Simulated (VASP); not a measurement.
A cell of SnSe$_{2}$ (1T layered) near equilibrium:

```
SnSe2
1.0
    1.90977    -3.30783     0.00000
    1.90977     3.30783     0.00000
    0.00000     0.00000     6.25656
Sn Se
1 2
Direct
  0.00000   0.00000   0.00000
  0.33333   0.66667   0.25327
  0.66667   0.33333   0.74673
```

Computed with PBEsol GGA, VASP's PBE PAW potentials (set 64) (plane waves; VASP 6.6.1).

Without a dispersion term in the relaxation, distances and binding between the weakly bound layers, chains or molecules are unreliable, and so is what depends on them. Unless said otherwise, spin-orbit coupling is left out, though it shifts the bands of the heavy elements here.

| run | ΔE (meV/atom) | σxx | σyy | σzz | largest shear component, with its sign (GPa) | largest force (eV/Å) | gap (eV) |
|---|---|---|---|---|---|---|---|
| as it is | 0.0 | 0.03 | 0.03 | -0.10 | 0.00 | 0.029 | 0.68 |
| after one change | 2.5 | -0.08 | 0.25 | -0.01 | -1.00 | 0.162 | 0.60 |
Stress is in GPa, positive when the cell is compressed; gaps are those on the k-mesh, and 0.00 means metallic.

Problem. Which change was made?
(A) uniaxial strain of -2.0 % along z
(B) isotropic strain of -1.0 %
(C) shear strain γ_xy = -1.0 %
(D) shear strain γ_yz = +3.0 %

Solution. D, shear strain γ_yz = +3.0 %

The compound is SnSe2 in the 1T layered structure.
